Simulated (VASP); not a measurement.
OSZICAR of a VASP run on Mg3Sb2 (a-la2o3):

### OSZICAR
```
       N       E                     dE             d eps       ncg     rms          rms(c)
DAV:   1     0.403369054366E+02    0.40337E+02   -0.45498E+03   288   0.815E+02
DAV:   2    -0.134737718437E+02   -0.53811E+02   -0.48993E+02   364   0.124E+02
DAV:   3    -0.166985087902E+02   -0.32247E+01   -0.31702E+01   364   0.334E+01
DAV:   4    -0.167508709591E+02   -0.52362E-01   -0.52307E-01   344   0.490E+00
DAV:   5    -0.167517986805E+02   -0.92772E-03   -0.92767E-03   360   0.751E-01    0.433E+00
DAV:   6    -0.162274946762E+02    0.52430E+00   -0.70157E-01   312   0.382E+00    0.266E+00
DAV:   7    -0.161073056989E+02    0.12019E+00   -0.47269E-01   352   0.321E+00    0.103E+00
DAV:   8    -0.161034192699E+02    0.38864E-02   -0.23441E-02   316   0.939E-01    0.583E-02
DAV:   9    -0.161033056991E+02    0.11357E-03   -0.10065E-03   344   0.216E-01    0.262E-02
DAV:  10    -0.161033159094E+02   -0.10210E-04   -0.68437E-05   332   0.553E-02    0.136E-02
DAV:  11    -0.161033212930E+02   -0.53836E-05   -0.10898E-05   336   0.212E-02    0.105E-02
DAV:  12    -0.161033205818E+02    0.71115E-06   -0.13084E-06   228   0.736E-03
   1 F= -.16103321E+02 E0= -.16102905E+02  d E =-.161033E+02
       N       E                     dE             d eps       ncg     rms          rms(c)
DAV:   1    -0.161036171084E+02   -0.29582E-03   -0.39620E-03   336   0.344E-01    0.324E-02
DAV:   2    -0.161035593512E+02    0.57757E-04   -0.17931E-04   336   0.883E-02    0.183E-02
DAV:   3    -0.161035317241E+02    0.27627E-04   -0.61539E-05   348   0.410E-02    0.358E-03
DAV:   4    -0.161035312174E+02    0.50672E-06   -0.56414E-06   316   0.145E-02
   2 F= -.16103531E+02 E0= -.16103065E+02  d E =-.210636E-03
```

### Question
Which electronic solver shows in the log?

### Answer
It is blocked Davidson (ALGO = Normal, or the opening steps of other solvers). The INCAR had ALGO = Normal.

### Question
Can the final energy be trusted as converged?

### Answer
The run converged. It stopped with EDIFF = 1E-6, NELM = 100, NSW = 60 and EDIFFG = -0.02 after 2 ionic steps (PBEsol GGA, plane waves, VASP's PBE PAW potentials (set 64)).

The compound is Mg3Sb2 in the a-la2o3 structure. This run relaxes it. Symmetry was kept, so distortions that lower it aren't found. The start is the result of an earlier pass.
